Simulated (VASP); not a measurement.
Level of theory: r2SCAN meta-GGA, VASP's PBE PAW potentials (set 64) (plane waves; VASP 6.6.1).

VASP input:

KPOINTS:
```
Automatic mesh
0
Gamma
12 12 12
0 0 0
```

### POSCAR
```
Yb
1
    0.0000000000     2.6367779980     2.6367779980
    2.6367779980     0.0000000000     2.6367779980
    2.6367779980     2.6367779980     0.0000000000
Yb
1
Direct
  1.0000000000   0.0000000000   1.0000000000
```

**INCAR**
```
SYSTEM = Yb
PREC = Accurate; ENCUT = 520; LREAL = .FALSE.
LASPH = .TRUE.
EDIFF = 1E-7; NELM = 100; ALGO = Normal
LMAXMIX = 6; LMIXTAU = .TRUE.
ISMEAR = 1; SIGMA = 0.1
METAGGA = R2SCAN
ISIF = 2
LWAVE = .FALSE.; LCHARG = .FALSE.
```

POTCAR, in this order: Yb_2 (PBE.64 set). Program: vasp_std.

The 4f electrons are frozen in the core of the lanthanide potential, so the 4f levels are missing from the bands. In divalent Yb this shell is full and carries no magnetic moment.

### Question
What does the run give for the energy per atom (σ→0), pressure, band gap (on the k-mesh)?

### Answer

```yaml
energy per atom (σ→0): -33448 meV/atom
band gap (on the k-mesh): none (metal, semimetal or under 0.01 eV)
pressure: 1.12 GPa
```

**OSZICAR**
```
...
DAV:  16    -0.334478071898E+02    0.13674E-05   -0.28638E-07  1224   0.602E-03    0.228E-01
DAV:  17    -0.334477635409E+02    0.43649E-04   -0.93725E-05  1160   0.112E-01    0.113E-01
DAV:  18    -0.334477793330E+02   -0.15792E-04   -0.19580E-05  1168   0.376E-02    0.113E-01
DAV:  19    -0.334477792247E+02    0.10824E-06   -0.30877E-06  1152   0.249E-02    0.842E-02
DAV:  20    -0.334477748192E+02    0.44055E-05   -0.73467E-06  1168   0.222E-02    0.489E-02
DAV:  21    -0.334477783888E+02   -0.35696E-05   -0.10034E-06  1200   0.144E-02    0.236E-02
DAV:  22    -0.334477784611E+02   -0.72266E-07   -0.24177E-07  1208   0.656E-03
   1 F= -.33447778E+02 E0= -.33447913E+02  d E =0.404948E-03
```

The compound is Yb in the fcc structure. This cell is one point of a volume scan, at 0.94 of the reference volume.
